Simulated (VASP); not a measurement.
Calculation: PBE GGA, VASP's PBE PAW potentials (set 64) (plane waves; VASP 6.6.1).

A VASP calculation is set up with these files.

### POSCAR
```
CaMg31O32
1.0
  8.4869590160   0.0000000000   0.0000000000
  0.0000000000   8.4869590160   0.0000000000
  0.0000000000   0.0000000000   8.4869590160
Mg O Ca
31 32 1
Cart
  4.2434795080   0.0000000000   0.0000000000
  6.3652192620   2.1217397540   0.0000000000
  6.3652192620   0.0000000000   2.1217397540
  0.0000000000   0.0000000000   0.0000000000
  2.1217397540   2.1217397540   0.0000000000
  4.2434795080   4.2434795080   0.0000000000
  6.3652192620   6.3652192620   0.0000000000
  2.1217397540   0.0000000000   2.1217397540
  4.2189946312   2.0783374456   2.1648025840
  6.3542371370   4.2312582870   2.1370162802
  4.2434795080   0.0000000000   4.2434795080
  6.3923945048   2.1027883745   4.2916769483
  6.3652192620   0.0000000000   6.3652192620
  0.0000000000   4.2434795080   0.0000000000
  2.1217397540   6.3652192620   0.0000000000
  0.0000000000   2.1217397540   2.1217397540
  2.0904143883   4.2660802799   2.1335790618
  4.2519749540   6.3757176303   2.1022706700
  0.0000000000   0.0000000000   4.2434795080
  2.1617642527   2.1136941169   4.2487329356
  6.3190926397   6.3482283700   4.2368851408
  2.1217397540   0.0000000000   6.3652192620
  4.2620404874   2.0794831851   6.3658472970
  6.3340551485   4.2798036926   6.3605005128
  0.0000000000   6.3652192620   2.1217397540
  0.0000000000   4.2434795080   4.2434795080
  2.1403092203   6.4052946825   4.2260897290
  0.0000000000   2.1217397540   6.3652192620
  2.1670261673   4.2120098640   6.4111846320
  4.2793963186   6.3554253113   6.4089016401
  0.0000000000   6.3652192620   6.3652192620
  6.3652192620   2.1217397540   2.1217397540
  0.0000000000   4.2434795080   2.1217397540
  0.0000000000   2.1217397540   4.2434795080
  2.1217397540   2.1217397540   2.1217397540
  4.2321579047   4.2268959901   2.1230722066
  6.3652192620   6.3652192620   2.1217397540
  0.0000000000   0.0000000000   2.1217397540
  4.2007306954   2.0745692358   4.2084453412
  6.3699210373   4.2905821305   4.2835294676
  0.0000000000   6.3652192620   4.2434795080
  6.3652192620   2.1217397540   6.3652192620
  0.0000000000   4.2434795080   6.3652192620
  0.0000000000   2.1217397540   0.0000000000
  2.1217397540   6.3652192620   2.1217397540
  4.2434795080   0.0000000000   2.1217397540
  2.1335960357   4.2198348402   4.2610984349
  4.2541391285   6.3844591981   4.2475447614
  6.3652192620   0.0000000000   4.2434795080
  2.1217397540   2.1217397540   6.3652192620
  4.2557177029   4.2906924610   6.3819131104
  6.3652192620   6.3652192620   6.3652192620
  0.0000000000   0.0000000000   6.3652192620
  4.2434795080   2.1217397540   0.0000000000
  6.3652192620   4.2434795080   0.0000000000
  0.0000000000   6.3652192620   0.0000000000
  2.1217397540   0.0000000000   4.2434795080
  2.1217397540   6.3652192620   6.3652192620
  4.2434795080   0.0000000000   6.3652192620
  2.1217397540   4.2434795080   0.0000000000
  4.2434795080   6.3652192620   0.0000000000
  6.3652192620   0.0000000000   0.0000000000
  2.1217397540   0.0000000000   0.0000000000
  4.2381242369   4.2157016911   4.2823582673
```

### INCAR
```
# general
SYSTEM   =  CaMg31O32
PREC     =  Normal
ENCUT    =  400   # plane-wave cut-off (eV)
LREAL    =  Auto   # projection in real space or not
LASPH    =  T   # aspherical one-centre terms
ISYM     =  0
NELECT   =  263.0

# electronic loop
EDIFF    =  1E-5   # SCF stop (eV)
NELM     =  100
NELMIN   =  4
ALGO     =  Fast   # Davidson, then RMM-DIIS

# smearing
ISMEAR   =  0
SIGMA    =  0.05

# functional
GGA      =  PE   # PBE

# spin
ISPIN    =  2   # spin-polarised
MAGMOM   =  64*0.0156
NUPDOWN  =  1

# ions
IBRION   =  2
NSW      =  60   # most ionic steps
ISIF     =  2
EDIFFG   =  -0.03   # ionic stop

# output
LWAVE    =  T
LCHARG   =  F
LORBIT   =  10
```

File KPOINTS:
```
Automatic mesh
0
Gamma
  1 1 1
```

POTCAR, in this order: Mg O Ca_sv (PBE.64 set). Program: vasp_gam.

What VASP printed:

**OSZICAR**
```
       N       E                     dE             d eps       ncg     rms          rms(c)
DAV:   1     0.241340250024E+04    0.24134E+04   -0.12701E+05   680   0.127E+03
DAV:   2    -0.147919036749E+03   -0.25613E+04   -0.24587E+04   936   0.335E+02
DAV:   3    -0.424190802773E+03   -0.27627E+03   -0.27419E+03   776   0.119E+02
DAV:   4    -0.430693289481E+03   -0.65025E+01   -0.64877E+01   832   0.191E+01
DAV:   5    -0.430787343933E+03   -0.94054E-01   -0.93995E-01   888   0.208E+00    0.393E+01
RMM:   6    -0.383083261628E+03    0.47704E+02   -0.21796E+02   656   0.301E+01    0.120E+01
RMM:   7    -0.383604471795E+03   -0.52121E+00   -0.14528E+01   664   0.714E+00    0.809E+00
RMM:   8    -0.383364121553E+03    0.24035E+00   -0.16707E+00   662   0.403E+00    0.112E+00
RMM:   9    -0.383387206857E+03   -0.23085E-01   -0.26499E-01   672   0.121E+00    0.536E-01
RMM:  10    -0.383392381343E+03   -0.51745E-02   -0.77262E-02   695   0.579E-01    0.296E-01
RMM:  11    -0.383395384422E+03   -0.30031E-02   -0.18335E-02   757   0.267E-01    0.165E-01
RMM:  12    -0.383396146037E+03   -0.76162E-03   -0.44137E-03   847   0.129E-01    0.813E-02
RMM:  13    -0.383396440677E+03   -0.29464E-03   -0.13734E-03   903   0.737E-02    0.529E-02
RMM:  14    -0.383396498131E+03   -0.57453E-04   -0.42849E-04   988   0.346E-02    0.322E-02
RMM:  15    -0.383396507690E+03   -0.95597E-05   -0.20756E-04   900   0.268E-02    0.740E-03
RMM:  16    -0.383396515943E+03   -0.82529E-05   -0.84537E-05   720   0.143E-02
   1 F= -.38339652E+03 E0= -.38337809E+03  d E =-.383397E+03  mag=     1.0000
       N       E                     dE             d eps       ncg     rms          rms(c)
DAV:   1    -0.383472561863E+03   -0.76054E-01   -0.29173E+02   704   0.465E+01    0.264E+00
RMM:   2    -0.384114829253E+03   -0.64227E+00   -0.76853E+00   665   0.645E+00    0.125E+00
RMM:   3    -0.384119325744E+03   -0.44965E-02   -0.60919E-01   677   0.191E+00    0.908E-01
RMM:   4    -0.384089392288E+03    0.29933E-01   -0.18733E-01   674   0.101E+00    0.304E-01
RMM:   5    -0.384091196904E+03   -0.18046E-02   -0.32980E-02   790   0.401E-01    0.163E-01
RMM:   6    -0.384091716889E+03   -0.51999E-03   -0.10628E-02   849   0.201E-01    0.109E-01
RMM:   7    -0.384091868571E+03   -0.15168E-03   -0.28193E-03   977   0.895E-02    0.627E-02
RMM:   8    -0.384091939570E+03   -0.70998E-04   -0.10392E-03   984   0.497E-02    0.256E-02
RMM:   9    -0.384091980402E+03   -0.40832E-04   -0.38450E-04   817   0.276E-02    0.123E-02
RMM:  10    -0.384091993918E+03   -0.13517E-04   -0.13462E-04   667   0.167E-02    0.845E-03
RMM:  11    -0.384091999191E+03   -0.52723E-05   -0.57051E-05   608   0.120E-02
   2 F= -.38409200E+03 E0= -.38407283E+03  d E =-.695483E+00  mag=     1.0000
       N       E                     dE             d eps       ncg     rms          rms(c)
DAV:   1    -0.384093415050E+03   -0.14211E-02   -0.22238E+00   760   0.399E+00    0.217E-01
RMM:   2    -0.384096513681E+03   -0.30986E-02   -0.41794E-02   662   0.502E-01    0.961E-02
RMM:   3    -0.384096373630E+03    0.14005E-03   -0.33350E-03   676   0.145E-01    0.640E-02
RMM:   4    -0.384096239683E+03    0.13395E-03   -0.12264E-03   672   0.747E-02    0.172E-02
RMM:   5    -0.384096260129E+03   -0.20446E-04   -0.23403E-04   784   0.294E-02    0.119E-02
RMM:   6    -0.384096265163E+03   -0.50337E-05   -0.52840E-05   515   0.121E-02
   3 F= -.38409627E+03 E0= -.38407708E+03  d E =-.699749E+00  mag=     1.0000
       N       E                     dE             d eps       ncg     rms          rms(c)
DAV:   1    -0.384148218476E+03   -0.51958E-01   -0.13022E+01   664   0.104E+01    0.594E-01
RMM:   2    -0.384174193186E+03   -0.25975E-01   -0.30923E-01   656   0.151E+00    0.286E-01
RMM:   3    -0.384173345289E+03    0.84790E-03   -0.19328E-02   705   0.409E-01    0.199E-01
RMM:   4    -0.384172209925E+03    0.11354E-02   -0.70830E-03   713   0.205E-01    0.547E-02
RMM:   5    -0.384172262852E+03   -0.52928E-04   -0.12720E-03   823   0.772E-02    0.276E-02
RMM:   6    -0.384172306984E+03   -0.44131E-04   -0.41608E-04   885   0.356E-02    0.159E-02
RMM:   7    -0.384172321998E+03   -0.15014E-04   -0.13767E-04   653   0.180E-02    0.861E-03
RMM:   8    -0.384172328539E+03   -0.65418E-05   -0.55039E-05   564   0.115E-02
   4 F= -.38417233E+03 E0= -.38415306E+03  d E =-.760634E-01  mag=     1.0000
       N       E                     dE             d eps       ncg     rms          rms(c)
DAV:   1    -0.384175410908E+03   -0.30889E-02   -0.21111E+00   720   0.417E+00    0.237E-01
RMM:   2    -0.384179575588E+03   -0.41647E-02   -0.49506E-02   658   0.605E-01    0.114E-01
RMM:   3    -0.384179447770E+03    0.12782E-03   -0.32098E-03   717   0.165E-01    0.789E-02
RMM:   4    -0.384179272354E+03    0.17542E-03   -0.11493E-03   743   0.811E-02    0.213E-02
RMM:   5    -0.384179284423E+03   -0.12069E-04   -0.23027E-04   821   0.320E-02    0.113E-02
RMM:   6    -0.384179291795E+03   -0.73721E-05   -0.70933E-05   636   0.150E-02
   5 F= -.38417929E+03 E0= -.38416001E+03  d E =-.830266E-01  mag=     1.0000
       N       E                     dE             d eps       ncg     rms          rms(c)
DAV:   1    -0.384183880421E+03   -0.45960E-02   -0.18555E+00   672   0.404E+00    0.223E-01
RMM:   2    -0.384187453456E+03   -0.35730E-02   -0.42963E-02   656   0.584E-01    0.955E-02
RMM:   3    -0.384187361016E+03    0.92440E-04   -0.27606E-03   683   0.161E-01    0.657E-02
RMM:   4    -0.384187232607E+03    0.12841E-03   -0.90547E-04   701   0.734E-02    0.152E-02
RMM:   5    -0.384187244688E+03   -0.12081E-04   -0.14309E-04   768   0.270E-02    0.890E-03
RMM:   6    -0.384187248658E+03   -0.39694E-05   -0.38891E-05   499   0.115E-02
   6 F= -.38418725E+03 E0= -.38416797E+03  d E =-.795686E-02  mag=     1.0000
       N       E                     dE             d eps       ncg     rms          rms(c)
DAV:   1    -0.384187432471E+03   -0.18778E-03   -0.44614E-01   720   0.198E+00    0.110E-01
RMM:   2    -0.384188298914E+03   -0.86644E-03   -0.10406E-02   661   0.286E-01    0.473E-02
RMM:   3    -0.384188281208E+03    0.17706E-04   -0.70771E-04   705   0.798E-02    0.326E-02
RMM:   4    -0.384188251356E+03    0.29852E-04   -0.22485E-04   713   0.362E-02    0.778E-03
RMM:   5    -0.384188255753E+03   -0.43977E-05   -0.49010E-05   523   0.142E-02
   7 F= -.38418826E+03 E0= -.38416897E+03  d E =-.896396E-02  mag=     1.0000
       N       E                     dE             d eps       ncg     rms          rms(c)
DAV:   1    -0.384189254222E+03   -0.10029E-02   -0.69951E-01   704   0.241E+00    0.125E-01
RMM:   2    -0.384190499634E+03   -0.12454E-02   -0.14328E-02   656   0.331E-01    0.541E-02
RMM:   3    -0.384190477072E+03    0.22562E-04   -0.91559E-04   700   0.888E-02    0.377E-02
RMM:   4    -0.384190433565E+03    0.43507E-04   -0.27767E-04   703   0.404E-02    0.864E-03
RMM:   5    -0.384190437936E+03   -0.43713E-05   -0.52747E-05   533   0.154E-02
   8 F= -.38419044E+03 E0= -.38417116E+03  d E =-.218218E-02  mag=     1.0000
```

**OUTCAR**
```
------------------------ aborting loop because EDIFF is reached ----------------------------------------
  FORCE on cell =-STRESS in cart. coord.  units (eV):
  Direction    XX          YY          ZZ          XY          YZ          ZX
  --------------------------------------------------------------------------------------
  Total      -15.2245093    -15.2238964    -15.2432702      0.0012256      0.0028928     -0.0002211
  in kB      -39.9022672    -39.9006607    -39.9514380      0.0032123      0.0075818     -0.0005795
  external PRESSURE =     -39.9181220 kB  Pullay stress =       0.0000000 kB
  volume of cell :      611.30
      direct lattice vectors                 reciprocal lattice vectors
     8.486959016  0.000000000  0.000000000     0.117827834  0.000000000  0.000000000
     0.000000000  8.486959016  0.000000000     0.000000000  0.117827834  0.000000000
     0.000000000  0.000000000  8.486959016     0.000000000  0.000000000  0.117827834
  FREE ENERGIE OF THE ION-ELECTRON SYSTEM (eV)
  ---------------------------------------------------
  free  energy   TOTEN  =      -384.1904379361 eV

  energy  without entropy=     -384.1518727355  energy(sigma->0) =     -384.17115534

 total charge

# of ion       s       p       d       tot
------------------------------------------
    1        0.145   0.176   0.077   0.398
    2        0.143   0.171   0.074   0.388
    3        0.143   0.171   0.074   0.388
    4        0.144   0.173   0.075   0.392
    5        0.143   0.171   0.074   0.388
    6        0.146   0.186   0.080   0.413
    7        0.143   0.171   0.074   0.388
    8        0.143   0.171   0.074   0.388
    9        0.143   0.172   0.074   0.390
   10        0.143   0.172   0.074   0.390
   11        0.146   0.187   0.080   0.413
   12        0.143   0.172   0.074   0.389
   13        0.143   0.171   0.074   0.388
   14        0.145   0.176   0.077   0.398
   15        0.143   0.171   0.074   0.388
   16        0.143   0.171   0.074   0.388
   17        0.143   0.172   0.074   0.390
   18        0.143   0.172   0.074   0.389
   19        0.145   0.176   0.077   0.398
   20        0.143   0.172   0.074   0.389
   21        0.143   0.172   0.074   0.390
   22        0.143   0.171   0.074   0.388
   23        0.143   0.172   0.074   0.389
   24        0.143   0.172   0.074   0.389
   25        0.143   0.171   0.074   0.388
   26        0.146   0.187   0.080   0.413
   27        0.143   0.172   0.074   0.390
   28        0.143   0.171   0.074   0.388
   29        0.143   0.172   0.074   0.390
   30        0.143   0.172   0.074   0.390
   31        0.143   0.171   0.074   0.388
   32        1.567   3.555   0.000   5.121
   33        1.567   3.560   0.000   5.127
   34        1.567   3.560   0.000   5.127
   35        1.567   3.555   0.000   5.121
   36        1.570   3.558   0.000   5.128
   37        1.567   3.555   0.000   5.121
   38        1.567   3.556   0.000   5.123
   39        1.570   3.558   0.000   5.129
   40        1.570   3.558   0.000   5.128
   41        1.567   3.560   0.000   5.127
   42        1.567   3.555   0.000   5.121
   43        1.567   3.560   0.000   5.127
   44        1.567   3.557   0.000   5.123
   45        1.567   3.555   0.000   5.122
   46        1.567   3.560   0.000   5.127
   47        1.570   3.558   0.000   5.128
   48        1.570   3.558   0.000   5.128
   49        1.567   3.560   0.000   5.127
   50        1.567   3.555   0.000   5.121
   51        1.570   3.558   0.000   5.128
   52        1.567   3.555   0.000   5.121
   53        1.567   3.557   0.000   5.123
   54        1.567   3.560   0.000   5.127
   55        1.567   3.560   0.000   5.127
   56        1.567   3.557   0.000   5.123
   57        1.567   3.560   0.000   5.127
   58        1.567   3.555   0.000   5.121
   59        1.567   3.560   0.000   5.127
   60        1.567   3.560   0.000   5.127
   61        1.567   3.560   0.000   5.127
   62        1.567   3.557   0.000   5.123
   63        1.567   3.557   0.000   5.123
   64        2.060   5.928   0.423   8.411
--------------------------------------------------
tot         56.668 125.145   2.753 184.567

 magnetization (x)

# of ion       s       p       d       tot
------------------------------------------
    1       -0.000   0.000  -0.000  -0.000
    2       -0.000   0.000  -0.000  -0.001
    3       -0.000   0.000  -0.000  -0.001
    4       -0.000   0.000  -0.000  -0.000
    5       -0.000   0.000  -0.000  -0.001
    6       -0.000   0.000  -0.000  -0.000
    7       -0.000   0.000  -0.000  -0.001
    8       -0.000   0.000  -0.000  -0.001
    9       -0.000   0.000  -0.000  -0.001
   10       -0.000   0.000  -0.000  -0.001
   11       -0.000   0.000  -0.000  -0.000
   12       -0.000   0.000  -0.000  -0.001
   13       -0.000   0.000  -0.000  -0.001
   14       -0.000   0.000  -0.000  -0.000
   15       -0.000   0.000  -0.000  -0.001
   16       -0.000   0.000  -0.000  -0.001
   17       -0.000   0.000  -0.000  -0.001
...
```
(Selected blocks of OUTCAR.)

File CONTCAR:
```
CaMg31O32
   1.00000000000000
     8.4869590160000001    0.0000000000000000    0.0000000000000000
     0.0000000000000000    8.4869590160000001    0.0000000000000000
     0.0000000000000000    0.0000000000000000    8.4869590160000001
  Mg              O               Ca
    31    32     1
Direct
     0.5000921302647584    0.9997872006509747    0.0003563216682187
     0.7503543205655985    0.2496761787673076    0.0004252736702874
     0.7502781735661057    0.0000471868613813    0.2499443573098646
     0.0000069420621915    0.0000363503134142    0.0000965017985217
     0.2496802860517528    0.2495482630787454    0.0004682743387208
     0.5000585108174255    0.4996703105798384    0.0008741526767882
     0.7505029006939875    0.7503533009010497    0.0005997052971275
     0.2494159491411861    0.9996671761327245    0.2497893988862681
     0.4998332673680567    0.2467325637011291    0.2477764718239437
     0.7527892061088540    0.4998044732757389    0.2479314561993488
     0.5000788991822397    0.9996028493928991    0.5002140288516709
     0.7529412655017641    0.2469722852260148    0.5005868014431878
     0.7506692517798187    0.9998842292880549    0.7506680429123042
     0.0000214191263364    0.5000216970564836    0.0005202932453384
     0.2496197204706895    0.7502210646274697    0.0004303591160617
     0.9998696601087376    0.2497254226854599    0.2500917158191969
     0.2469491548300563    0.4998368826661189    0.2478003014950516
     0.4998707798792449    0.7524692470724650    0.2474739490184498
     0.0000687059915521    0.9998862143706700    0.5001216377119073
     0.2470497827612239    0.2467631159872255    0.5004609372375127
     0.7528626614356458    0.7528166600472408    0.5002769358476352
     0.2498244122049525    0.9999010258933725    0.7506113203683042
     0.5002611151654484    0.2466548813357005    0.7534051975609365
     0.7529186267636666    0.5001650280978258    0.7536338130641586
     0.9998782295497500    0.7501824987857258    0.2499703123337926
     0.0000453115051342    0.5001326136903224    0.5007809749197595
     0.2474152609949935    0.7526318252542475    0.5002837912769479
     0.0001986036803636    0.2497986037155047    0.7507271955349992
     0.2475090346215450    0.4999304502527046    0.7536023617103850
     0.5002312074746457    0.7527398273568772    0.7535316592967422
     0.0003329649556671    0.7503096941836843    0.7505089628448445
     0.7497300428079038    0.2501184229081110    0.2508313357808109
     0.9998722811213426    0.4999541885385390    0.2485075114059032
     0.0000628907775984    0.2478696328600553    0.5005409966301698
     0.2499976889437573    0.2499794049535368    0.2506512480684220
     0.4998234814829215    0.4995577939609080    0.2381716016719572
     0.7497653888686205    0.7496631011143935    0.2505588945163194
     0.9998116142442169    0.9999440255177193    0.2496350060818153
     0.5000834937576006    0.2368141771093606    0.5006006443387213
     0.7627613792565725    0.5000400372437501    0.5007537405866367
     0.0001347915179245    0.7519894908226125    0.5002860077581001
     0.7499531276381645    0.2501795764277665    0.7502593119507888
     0.0002666016411993    0.5000797142699472    0.7526056542808615
     0.9999220620684844    0.2495831364854298    0.0002853378050013
     0.2500113460452670    0.7496096856402348    0.2504861235882364
     0.4999043244009867    0.9997588599927955    0.2482521583098615
     0.2373567006954563    0.4998852012259434    0.5006507459153727
     0.5000471987332111    0.7622562264857401    0.5002953874086833
     0.7521799390782884    0.9997630471213776    0.5002304797991404
     0.2505363430586571    0.2500885098181644    0.7502964014242275
     0.5002082091364910    0.4998852035842641    0.7635673247396630
     0.7500924485695271    0.7498110851619116    0.7502603537379150
     0.0002789346037351    0.0000221592380741    0.7506312837825985
     0.5001004821928432    0.2476413720630169    0.0006249176303636
     0.7520778280132762    0.4999080618878431    0.0007360018799207
     0.0000808621220826    0.7504674419376587    0.0002275310618845
     0.2480109754552975    0.9997275989124806    0.5002144278923911
     0.2504447217847190    0.7496740754843436    0.7501902051291905
     0.5002248690541118    0.9995960034061933    0.7524583809685329
     0.2479586679769742    0.4998941958759683    0.0006422276069750
     0.5000738101249994    0.7518705786182320    0.0005266068326883
     0.7506651201557160    0.0001344367008614    0.0003971391139479
     0.2494268770965357    0.9998754356771625    0.0001977587899406
     0.5000397429521172    0.4995219977072451    0.5008437482346895
```

At this cut-off the stress carries a Pulay error, which pulls relaxed volumes low. The cell is charged, with a uniform compensating background. The supercell is sampled at Γ alone, which is coarse: total energies, pressure and levels can be off, energies of defects by several tenths of an eV.

The cell is a supercell with a defect, built from MgO (rock salt): Ca_Mg, charge +1. Ca has the same valence as Mg, so the missing electron leaves a hole in the valence band. Here it spreads almost evenly over all the oxygens (moments of 0.025 to 0.029 μB each) and isn't bound to the Ca. PBE tends to spread holes too far, so this run doesn't rule out a localised one.
